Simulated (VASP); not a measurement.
H on the O site in a 80-atom supercell of Al2O3 (space group R-3c). Method: PBE GGA, VASP's PBE PAW potentials (set 64) (plane waves; VASP). Numerical set-up: PREC = Normal, LREAL = Auto, EDIFF = 1E-5, 400 eV cut-off, 1×1×1 Γ-centred mesh, Gaussian smearing of 0.050 eV, potentials Al O H.

The supercell is sampled at Γ alone, which is coarse: total energies, pressure and levels can be off, energies of defects by several tenths of an eV.

The cell is small, and no image-charge or alignment corrections are applied, so charged states are rough. Cells without a magnetic element ran without spin where the electron count is even or the host is a metal, so triplet states are missed.

| charge q | E(defect, q) − E(host) (eV) |
|---|---|
| +1 | -2.083 |
| 0 | 9.508 |

In the host supercell the valence-band maximum lies at 5.831 eV and the gap is 5.86 eV.

Task: With the elements' solids or diatomic molecules as reservoirs (μ(H) = -3.380 eV, μ(O) = -4.944 eV), what is the formation energy of the neutral defect?

Result: E_f = 9.508 − (-3.380) + (-4.944) = 7.94 eV. (PBE overbinds O₂, which shifts this value.)

Task: Which of these charge states are stable as the Fermi level moves from the valence to the conduction band, and where are the transition levels above the valence-band maximum?

Result: With E_f(q) = E(q) − E(host) + q(E_VBM + E_F) + const, the lowest state runs +1 → 0, with ε(+1/0) = 5.76 eV. Negative states are not part of this set.

Runs of the series that failed, ran out of time, didn't relax or are held back are left out.

The neutral defect ran spin-polarised with one unpaired electron; the +1 state and the host ran without spin.
